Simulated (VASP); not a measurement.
Mg2Sn (space group Fm-3m): the measured cell of entry 1523289 of the Crystallography Open Database is

```xyz
3
Lattice="0.0000 3.3695 3.3695 3.3695 0.0000 3.3695 3.3695 3.3695 0.0000" Properties=species:S:1:pos:R:3 pbc="T T T"
Sn     0.0000     0.0000     0.0000
Mg     1.6847     1.6847     1.6847
Mg     5.0542     5.0542     5.0542
```

Method: PBE GGA with D3 dispersion (Becke-Johnson damping), VASP's PBE PAW potentials (set 64) (plane waves; VASP). Run with 400 eV cut-off, 9×9×9 Γ-centred mesh, tetrahedra with Blöchl corrections, potentials Sn_d Mg.

The calculation is for a static lattice at zero pressure; the measurement, whose temperature isn't given here, holds thermal and zero-point expansion. The entry's conditions were not checked, so it may have been measured under pressure.

**Question.** How far does the relaxed conventional cell lie from the measured one?

**Answer.** 
```json
[
 {"": "a (Å)", "measured": "6.739", "computed": "6.703", "difference": "-0.5 %"},
 {"": "V (Å³/atom)", "measured": "25.50", "computed": "25.10", "difference": "-1.6 %"}
]
```

The structure comes from a measured Mg2Sn entry (Fm-3m) of the Crystallography Open Database, whose conditions weren't checked. It was relaxed first. Symmetry was kept, so distortions that lower it aren't found.
